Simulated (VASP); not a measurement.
Here is the system:

```
CeO2
1.0
    0.00000     2.70451     2.70451
    2.73182    -0.02732     2.73182
    2.73182     2.73182    -0.02732
Ce O
1 2
Direct
  0.00000   0.00000   0.00000
  0.25000   0.25000   0.25000
  0.75000   0.75000   0.75000
```

Calculation: PBE GGA, VASP's PBE PAW potentials (set 64) (plane waves; VASP). Run with 600 eV cut-off, 6×6×6 Γ-centred mesh, Gaussian smearing of 0.050 eV, potentials Ce O.

**Question.** Predict the energy per atom (σ→0).

**Answer.** 
The energy per atom (σ→0) is -8.744 eV/atom.

The compound is CeO2 in the fluorite structure. This cell was strained or had an atom moved on purpose. The run is not spin-polarised, so no magnetic state was tried.
